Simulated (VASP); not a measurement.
OSZICAR of a VASP run on Ba (space group Im-3m):

File OSZICAR:
```
       N       E                     dE             d eps       ncg     rms          rms(c)
DAV:   1     0.430720036812E+02    0.43072E+02   -0.32664E+03   530   0.589E+02
DAV:   2    -0.288887921812E+00   -0.43361E+02   -0.42903E+02   612   0.128E+02
DAV:   3    -0.187712089658E+01   -0.15882E+01   -0.15831E+01   692   0.273E+01
DAV:   4    -0.191403626640E+01   -0.36915E-01   -0.36890E-01   841   0.356E+00
DAV:   5    -0.191431835408E+01   -0.28209E-03   -0.28206E-03   723   0.182E-01    0.165E+00
DAV:   6    -0.191424230606E+01    0.76048E-04   -0.25264E-03   756   0.565E-01    0.985E-01
DAV:   7    -0.191482761896E+01   -0.58531E-03   -0.56178E-03   608   0.840E-01    0.388E-02
DAV:   8    -0.191499288447E+01   -0.16527E-03   -0.31217E-04   847   0.117E-01    0.274E-02
DAV:   9    -0.191500316859E+01   -0.10284E-04   -0.68663E-06   675   0.247E-02    0.765E-03
DAV:  10    -0.191500431190E+01   -0.11433E-05   -0.46890E-06   756   0.154E-02    0.143E-03
DAV:  11    -0.191500387389E+01    0.43801E-06   -0.24238E-07   389   0.485E-03
   1 F= -.19150039E+01 E0= -.19127981E+01  d E =-.441147E-02
```

Problem. Which electronic solver shows in the log?

Solution. It is blocked Davidson (ALGO = Normal, or the opening steps of other solvers). The INCAR had ALGO = Normal.

Problem. Can the final energy be trusted as converged?

Solution. The calculation finished and met its thresholds. It stopped with EDIFF = 1E-6, NELM = 100 (PBE GGA, plane waves, VASP's PBE PAW potentials (set 64)).

The structure is a typed Ba crystal. The cell was not relaxed at this level.
